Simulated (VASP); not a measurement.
# SnSe monolayer and its bilayer, part 6 of 6

Aim: relax SnSe monolayer, place its levels against the vacuum, then find how two sheets stack and bind.

VASP 6.6.1, plane waves and PAW; the level of theory is named at each step.

So far. Step 15 (A rigid stacking): Energy at zero smearing: -34.69941 eV. Step 16 (Relaxing the bilayer): The run ended after 21 ionic steps, 0.049 eV below its first step, once the forces on the free atoms met EDIFFG = -0.015.

## (17) Levels and bands of the bilayer

Level of this step: PBE with D3(BJ); plane waves and PAW (Sn, Se) (VASP).

The same static run as for one sheet shows what the neighbour does to the levels.

INCAR

```
SYSTEM = SnSe
PREC = Normal
ENCUT = 350
EDIFF = 1E-06
NELM = 120
ISMEAR = 0
SIGMA = 0.03
LREAL = .FALSE.
ALGO = Fast
GGA = PE
IVDW = 12
NBANDS = 28
LORBIT = 11
LWAVE = .FALSE.
LCHARG = .FALSE.
KPAR = 4
IDIPOL = 3
LDIPOL = .TRUE.
DIPOL = 0.5 0.5 0.5
LVHAR = .TRUE.
LVACPOTAV = .TRUE.
NEDOS = 1500
```

POSCAR

```
SnSe
1.0
    4.4899724930      0.0000000000      0.0000000000
    0.0000000000      4.2689688995      0.0000000000
    0.0000000000      0.0000000000     25.8405033224
Sn Se
4 4
Direct
    0.0997464363      0.0000000000      0.4474258625
    0.5993543816      0.5000000000      0.3334348052
    0.4006456184      0.0000000000      0.6665651948
    0.9002535637      0.5000000000      0.5525741375
    0.5161365303      0.5000000000      0.4382404899
    0.0191777253      0.0000000000      0.3419080685
    0.9808222747      0.5000000000      0.6580919315
    0.4838634697      0.0000000000      0.5617595101
```

KPOINTS

```
Automatic mesh
0
Gamma
7 7 1
0 0 0
```

KPOINTS_OPT

```
Line mode
14
Line-mode
Reciprocal
  0.00000000   0.00000000   0.00000000 GAMMA
 -0.50000000   0.00000000   0.00000000 X

 -0.50000000   0.00000000   0.00000000 X
 -0.50000000  -0.50000000   0.00000000 S

 -0.50000000  -0.50000000   0.00000000 S
  0.00000000  -0.50000000   0.00000000 Y

  0.00000000  -0.50000000   0.00000000 Y
  0.00000000   0.00000000   0.00000000 GAMMA

  0.00000000   0.00000000   0.00000000 GAMMA
 -0.50000000  -0.50000000   0.00000000 S
```

PAW data sets: Sn and Se (PBE family, release 64).

Run with:

```
mpirun -np 4 vasp_std
```

The log of the run:

```text
[... set-up lines as in an earlier step ...]
 entering main loop
       N       E                     dE             d eps       ncg     rms          rms(c)
DAV:   1     0.228809826760E+03    0.22881E+03   -0.10517E+04   896   0.764E+02
DAV:   2    -0.588656745959E+00   -0.22940E+03   -0.22374E+03  1304   0.158E+02
DAV:   3    -0.322637358474E+02   -0.31675E+02   -0.31290E+02  1036   0.643E+01
DAV:   4    -0.336150185210E+02   -0.13513E+01   -0.13459E+01  1304   0.147E+01
DAV:   5    -0.336408705869E+02   -0.25852E-01   -0.25823E-01  1140   0.199E+00    0.640E+00
RMM:   6    -0.327102578222E+02    0.93061E+00   -0.16160E+00   910   0.378E+00    0.381E+00
RMM:   7    -0.327031996113E+02    0.70582E-02   -0.12652E+00   971   0.316E+00    0.149E+00
RMM:   8    -0.326776629229E+02    0.25537E-01   -0.24027E-01   977   0.176E+00    0.340E-01
RMM:   9    -0.326688398016E+02    0.88231E-02   -0.36273E-02  1136   0.700E-01    0.116E-01
RMM:  10    -0.326691515726E+02   -0.31177E-03   -0.11772E-02  1267   0.304E-01    0.926E-02
RMM:  11    -0.326685714913E+02    0.58008E-03   -0.24021E-03  1111   0.173E-01    0.420E-02
RMM:  12    -0.326687021377E+02   -0.13065E-03   -0.40064E-04  1175   0.745E-02    0.237E-02
RMM:  13    -0.326691843872E+02   -0.48225E-03   -0.34789E-04  1119   0.577E-02    0.164E-02
RMM:  14    -0.326693034974E+02   -0.11911E-03   -0.82654E-05  1256   0.256E-02    0.104E-02
RMM:  15    -0.326694036142E+02   -0.10012E-03   -0.20732E-05  1105   0.153E-02    0.389E-03
RMM:  16    -0.326694476484E+02   -0.44034E-04   -0.94769E-06  1031   0.920E-03    0.206E-03
RMM:  17    -0.326694810446E+02   -0.33396E-04   -0.99489E-06   976   0.722E-03    0.196E-03
RMM:  18    -0.326695186331E+02   -0.37589E-04   -0.23403E-06   881   0.408E-03    0.153E-03
RMM:  19    -0.326695539631E+02   -0.35330E-04   -0.34475E-06   921   0.460E-03    0.157E-03
RMM:  20    -0.326695625056E+02   -0.85425E-05   -0.64367E-07   656   0.203E-03    0.863E-04
RMM:  21    -0.326695688811E+02   -0.63754E-05   -0.56651E-07   706   0.198E-03    0.186E-04
RMM:  22    -0.326695697813E+02   -0.90020E-06   -0.10407E-07   446   0.110E-03
 [... a notice as in an earlier step ...]

   1 F= -.35026887E+02 E0= -.35026887E+02  d E =-.289883E-12
 Start KPOINTS_OPT (optional k-point list driver)
k-point batch [1-16\70]
       N       E                     dE             ncg
DAV:   1     0.324375586914E+03   -0.53175E+04      896
DAV:   2    -0.317189402327E+04   -0.34963E+04     1400
DAV:   3    -0.367594388318E+04   -0.50405E+03     1048
DAV:   4    -0.369626050013E+04   -0.20317E+02     1320
DAV:   5    -0.369661092986E+04   -0.35043E+00     1144
DAV:   6    -0.369662121965E+04   -0.10290E-01     1336
DAV:   7    -0.369662140550E+04   -0.18585E-03     1160
DAV:   8    -0.369662141223E+04   -0.67262E-05     1144
DAV:   9    -0.369662141256E+04   -0.33252E-06      848
[...]
k-point batch [65-70\70]
       N       E                     dE             ncg
DAV:   1     0.201534848988E+04   -0.56070E+04      336
DAV:   2     0.702935260401E+03   -0.13124E+04      456
DAV:   3     0.538782503918E+03   -0.16415E+03      400
DAV:   4     0.533083443554E+03   -0.56991E+01      440
DAV:   5     0.532922278392E+03   -0.16117E+00      448
DAV:   6     0.532914505330E+03   -0.77731E-02      456
DAV:   7     0.532914170887E+03   -0.33444E-03      448
DAV:   8     0.532914150400E+03   -0.20487E-04      416
DAV:   9     0.532914149098E+03   -0.13018E-05      384
DAV:  10     0.532914149009E+03   -0.88625E-07      304
```

Run time: 56 s. Hardware: 4 MPI ranks of AMD EPYC 9R14 (Zen 4), shared host; peak memory 1.4 GiB.

OUTCAR, selected parts (step 17):

```text
   NELECT =      40.0000    total number of electrons

 E-fermi :  -0.7389

 k-point     1 :       0.0000    0.0000    0.0000
  band No.  band energies     occupation
    ...
     16      -2.4996      2.00000
     17      -2.4591      2.00000
     18      -2.3992      2.00000
     19      -1.3162      2.00000
     20      -1.2573      2.00000
     21       0.4209      0.00000
     22       1.8693      0.00000
     23       2.0068      0.00000
     24       2.1837      0.00000
     25       2.5068      0.00000
    ...

 Edisp (eV)   -2.35732

  Total      -1.17851    -1.72219    -0.08260     0.00000     0.00000     0.12858
  in kB      -3.81221    -5.57087    -0.26719     0.00000     0.00000     0.41592
  external pressure =       -3.22 kB  Pullay stress =        0.00 kB

 POSITION                                       TOTAL-FORCE (eV/Angst)
 -----------------------------------------------------------------------------------
      0.44786      0.00000     11.56171         0.003310      0.000000      0.009406
      2.69108      2.13448      8.61612         0.000142      0.000000      0.005705
      1.79889      0.00000     17.22438        -0.000142      0.000000     -0.005705
      4.04211      2.13448     14.27879        -0.003310      0.000000     -0.009406
      2.31744      2.13448     11.32435        -0.008747      0.000000      0.006730
      0.08611      0.00000      8.83508        -0.014004      0.000000     -0.004847
      4.40387      2.13448     17.00543         0.014004      0.000000      0.004847
      2.17253      0.00000     14.51615         0.008747      0.000000     -0.006730
 -----------------------------------------------------------------------------------
    total drift:                                0.000000      0.000000     -0.000000

  FREE ENERGIE OF THE ION-ELECTRON SYSTEM (eV)
  ---------------------------------------------------
  free  energy   TOTEN  =       -35.0268872995 eV

  energy  without entropy=      -35.0268872995  energy(sigma->0) =      -35.02688730

 vacuum level on the upper side and lower side of the slab         3.621         3.621

[... 10 parts as in an earlier step ...]

[... 8 further parts left out ...]
```

This step gave:

- electronic cycles: 22
- Fermi energy: -0.7389 eV
- least gap on mesh and path: 0.9406 eV
- least direct gap on mesh and path: 1.073 eV
- vacuum levels: 3.621, 3.621 eV
- ionisation potentials of the upper and lower face: 4.463, 4.463 eV
- electron affinities of the upper and lower face: 3.523, 3.523 eV

The electronic bands at the labelled points (eV, zero at the valence-band top; v1 is the highest filled band, c1 the lowest empty one):

| point | v4 | v3 | v2 | v1 | c1 | c2 | c3 | c4 |
| --- | --- | --- | --- | --- | --- | --- | --- | --- |
| Γ | -1.62 | -1.56 | -0.47 | -0.42 | 1.26 | 2.71 | 2.85 | 3.03 |
| 0.46 of the way | -1.07 | -0.99 | -0.60 | -0.47 | 1.50 | 1.92 | 2.28 | 2.48 |
| X | -0.60 | -0.51 | -0.34 | -0.22 | 1.22 | 1.36 | 1.57 | 1.61 |
| 0.54 of the way | -1.79 | -1.31 | -1.17 | -0.93 | 2.11 | 2.29 | 3.06 | 3.26 |
| S | -1.73 | -1.73 | -1.28 | -1.28 | 2.94 | 2.94 | 3.04 | 3.04 |
| 0.46 of the way | -1.68 | -1.68 | -1.06 | -1.06 | 2.09 | 2.09 | 3.12 | 3.12 |
| Y | -0.95 | -0.95 | -0.56 | -0.56 | 1.34 | 1.34 | 1.52 | 1.52 |
| 0.54 of the way | -1.30 | -1.00 | -0.49 | -0.48 | 1.54 | 1.66 | 2.48 | 2.71 |
| Γ | -1.62 | -1.56 | -0.47 | -0.42 | 1.26 | 2.71 | 2.85 | 3.03 |
| 0.54 of the way | -1.42 | -1.25 | -0.60 | -0.42 | 1.34 | 1.86 | 2.53 | 2.65 |
| S | -1.73 | -1.73 | -1.28 | -1.28 | 2.94 | 2.94 | 3.04 | 3.04 |

Of the projections kept (Sn, Se), the largest for each band there; the rest of the weight can lie on other orbitals:

| point | v4 | v3 | v2 | v1 | c1 | c2 | c3 | c4 |
| --- | --- | --- | --- | --- | --- | --- | --- | --- |
| Γ | Se 0.62 | Se 0.77 | Se 0.72 | Se 0.69 | Sn 0.90 | Sn 0.72 | Sn 0.71 | Sn 0.71 |
| X | Sn 0.51 | Sn 0.60 | Se 0.53 | Sn 0.53 | Sn 0.74 | Sn 0.73 | Sn 0.65 | Sn 0.85 |
| S | Se 0.54 | Se 0.54 | Se 0.61 | Se 0.61 | Sn 0.78 | Sn 0.78 | Sn 0.65 | Sn 0.65 |
| Y | Sn 0.64 | Sn 0.64 | Sn 0.57 | Sn 0.57 | Sn 0.73 | Sn 0.73 | Sn 0.62 | Sn 0.62 |
| Γ | Se 0.62 | Se 0.77 | Se 0.72 | Se 0.69 | Sn 0.90 | Sn 0.72 | Sn 0.71 | Sn 0.71 |
| S | Se 0.54 | Se 0.54 | Se 0.61 | Se 0.61 | Sn 0.78 | Sn 0.78 | Sn 0.65 | Sn 0.65 |

The planar average of the electrostatic potential oscillates, so the rows of the table below give means over windows of 1 Å about each position, cut where the curve ends. Its maxima inside the range that stand out by 2 % of the span (Å: eV): 10.1: 2.32, 12.9: 2.59, 15.7: 2.32. Its minima: 8.7: -10.3, 11.4: -10.3, 14.4: -10.3, 17.1: -10.3.

Zero at the Fermi level. Planar average of the electrostatic potential against height; means over each step:

height (Å), planar average of the electrostatic potential (eV) and a bar from the least value:
```
        0        4.4 ##############################
        1        4.4 ##############################
        2        4.4 ##############################
        3        4.4 ##############################
        4        4.4 ##############################
        5        4.4 ##############################
        6        4.3 ##############################
        7        3.7 #############################
        8       -3.4 #############
        9       -8.4 ##
       10        1.0 #######################
       11       -7.0 #####
       12       -5.5 ########
       13        1.5 ########################
       14       -7.1 #####
       15       -5.3 #########
       16        0.2 #####################
       17       -9.1 
       18       -1.5 #################
       19        3.9 #############################
       20        4.3 ##############################
       21        4.4 ##############################
       22        4.4 ##############################
       23        4.4 ##############################
       24        4.4 ##############################
       25        4.4 ##############################
```

Density of states in the PAW spheres, an atom over height of the layer and energy from the Fermi level.

Ten even steps from '_' (0.00 states/eV) to '@' (1.40 states/eV), each cell a mean:
```
________________
________________
..::::....::::..
==++==----==++==
::------------::
::++==::::==++::
::==++::::++==::
--==++::::++==--
::==--::::--==::
::----::::----::
::----::::----::
................
................
________________
________________
________________
..____....____..
::____----____::
@@....++++....@@
++....++++....++
..____====____..
______....______
```
Columns: height of the layer (Å) from 8.6 to 17.2 (not evenly spaced); rows upwards: energy from the Fermi level (eV) from -7.9 to 0.5.

The map of layer states is cut here 0.5 eV above the Fermi level, so it leaves out the states above that.

The vacuum level lies 4.46 eV above the highest filled level at the upper face; both faces agree, as the slab has next to no dipole.

The program found no field-free point at its default tolerance, but its printed level agrees with the flat part of the planar average.

## (18) Putting the energies together

This step: monolayer and bilayer, PBE + D3(BJ); plane waves and PAW (VASP 6.6.1).

This step runs nothing: it gathers the runs above.

Numbers from this step:

* polarisability per area of the slab or monolayer: 0.4368 Å
* gap with spin orbit: 1.057 eV
* binding energy: -32.61 meV/Å²
* interlayer gap: 2.717 Å
* bilayer gap: 0.9406 eV
* bilayer level below vacuum: 4.463 eV
* lattice a: 4.490 Å
* lattice b: 4.269 Å
* thickness: 2.870 Å
* monolayer gap: 1.131 eV
* ionisation potential at the upper face: 4.479 eV

VASP counts both for electrons: a positive EFIELD is a field along -c, and a positive dipole, in electrons times A, points along -c. Field, by row:

| EFIELD (eV/Å) | dipole along z of the monolayer (e Å) | energy change of the monolayer (eV) |
| --- | --- | --- |
| -0.1 | -0.05814 | -0.002908 |
| 0 | 0 | 0 |
| 0.1 | 0.05815 | -0.002908 |

Rigid sheets, 3.1 Å apart. Stackings, by row:

| stacking | energy above the lowest (meV/Å²) |
| --- | --- |
| turned by 180 degrees, shift 0.50 0.00 | 0 |
| same orientation, shift 0.00 0.50 | 0.7554 |
| same orientation, shift 0.50 0.00 | 2.054 |
| turned by 180 degrees, shift 0.00 0.50 | 3.635 |
| same orientation, shift 0.00 0.00 | 7.963 |
| turned by 180 degrees, shift 0.00 0.00 | 10.88 |
| turned by 180 degrees, shift 0.50 0.50 | 14.53 |
| same orientation, shift 0.50 0.50 | 21.08 |

The polarisability is the slope of the dipole against the field, as a volume for each unit of area.

## (19) Summary of results

| Item | Value |
| --- | --- |
| lattice a | 4.49 Å |
| monolayer gap | 1.13 eV |
| gap with spin orbit | 1.06 eV |
| binding energy | -32.6 meV/Å² |
| interlayer gap | 2.72 Å |
| bilayer gap | 0.941 eV |
| polarisability per area of the slab or monolayer | 0.437 Å |

**Reading.** The monolayer relaxes to a = 4.490 Å and b = 4.269 Å and has a gap of 1.13 eV (1.06 eV with spin-orbit coupling). The ionisation potential is 4.48 eV at both faces. Of 8 rigid stackings the lowest has the upper sheet turned by 180 degrees and shifted by (0.50, 0.00) in cell vectors, and the highest lies 21.1 meV/Å² above it. Relaxed, the sheets lie 2.72 Å apart and bind by 32.6 meV/Å². The next stacking lies close, and only the lowest was relaxed, so the order could change. The second sheet narrows the gap, to 0.94 eV. All runs are without spin polarisation. The bilayer keeps the monolayer's lattice, and only high-symmetry stackings were tried. Semilocal gaps are too small. Levels against the vacuum, binding and the bilayer's gap are without spin-orbit coupling.

[Lines on the potential files, build, host, timing and source positions are cut from VASP's logs without a mark.]

[Logs are printed without paths, hosts, clocks, repeated set-up lines and the standing remarks that a program may print on its own settings, such as how far it seeks lower states.]

[Hosts, paths, dates, database ids (printed as entryN), source tags and the programs' standing remarks are cut or masked in the printed files.]

[Runs that stopped without an error message from VASP are left out.]

[In band tables of VASP the shares of atoms and orbitals are scaled to a sum of 1 inside the atoms' spheres.]
